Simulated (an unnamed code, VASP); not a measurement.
# One calculation of Zr4F, two programs

```
CELL_PARAMETERS angstrom
4.19779 0.00000 0.00000
0.00000 4.19779 0.00000
0.00000 0.00000 4.19779
ATOMIC_POSITIONS crystal
Zr 0.50000 0.50000 0.50000
Zr 0.00000 0.50000 0.50000
Zr 0.50000 0.00000 0.50000
Zr 0.50000 0.50000 0.00000
F 0.00000 0.00000 0.00000
```

Change from the starting cell: species swapped into the Mn4N type (Pm-3m, No. 221).

Alike in both runs: task relaxation of cell and atoms; functional PBE; k mesh 4 × 4 × 4; occupations gaussian, width 0.1 eV; no spin polarisation.

```csv
,VASP,unnamed code
version,VASP 6.6.1,unnamed code
potentials or method,"VASP PAW PBE potentials, release 64 (Zr_sv, F)","scalar-relativistic, plane waves, PAW"
plane-wave cutoff (eV),600,420
valence electrons in the cell,55,55
```

```tsv
	VASP	unnamed code	unnamed code less VASP
gap on the k mesh at the Fermi level, each at its own relaxed structure (eV)	none	none	-
relaxed volume (Å³/atom)	27.29	28.18	+0.887
relaxed cell length with the largest relative difference (Å)	5.148	5.204	+0.0552
energy change over the relaxation (meV/atom)	-2519	-2512	+6.6
```

A gap of «none» marks a metal or a gap that the smearing closes.

Caveats: the k mesh is coarse (spacing up to 0.37 Å⁻¹), so the values aren't converged; the volume moved by over 15 % (VASP); an odd number of electrons without spin polarisation forces a metal; a magnetic or distorted state may lie lower.

How long it took:

- unnamed code: 97 s of wall time on 1 thread of an Intel Xeon at 2.5 GHz (Skylake/Cascade Lake), started by `dft run input.yaml --threads 1 --pin off --max-ram 2560MiB --backend cpu --events-out ev --progress --plain --runs-dir out`.

Each time is that of a single run on a shared host, so it is rough. The unnamed code's time covers its whole relaxation, of 11 steps. The unnamed code was a development build. These times show the scale of the cost.
